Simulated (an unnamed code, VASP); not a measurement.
# SiPbCl2: VASP beside the unnamed code

```
CELL_PARAMETERS angstrom
4.56721 0.00000 0.00000
-2.28361 3.95532 0.00000
0.00000 0.00000 34.73333
ATOMIC_POSITIONS crystal
Si 0.33333 0.66667 0.47080
Pb 0.66667 0.33333 0.45044
Cl 0.33333 0.66667 0.53119
Cl 0.66667 0.33333 0.38010
```

The cell was built by a generator and needn't be a form met in nature.

Alike in both runs: functional PBE; dispersion D3(BJ); k mesh 12 × 12 × 1; occupations gaussian, width 0.1 eV; no spin polarisation.

The unnamed code relaxed the structure, and its values are those at the end. VASP's run is a single point on that final structure, the one shown.

|  | VASP | unnamed code |
| --- | --- | --- |
| version | VASP 6.6.1 | unnamed code |
| potentials or method | VASP PAW PBE potentials, release 64 (Si, Pb_d, Cl) | scalar-relativistic, plane waves, PAW |
| plane-wave cutoff (eV) | 520 | 420 |
| valence electrons in the cell | 32 | 32 |

```tsv
	VASP	unnamed code	unnamed code less VASP
gap on the k mesh at the Fermi level (eV)	none	none	-
rms of the force components (eV/Å)	0.018	0.000	-0.0180
```

A gap of «none» marks a metal or a gap that the smearing closes. The unnamed code warned: «xc_potential_rough_in_thin_density».

The runs have no spin-orbit coupling, so splittings on Pb are missing.
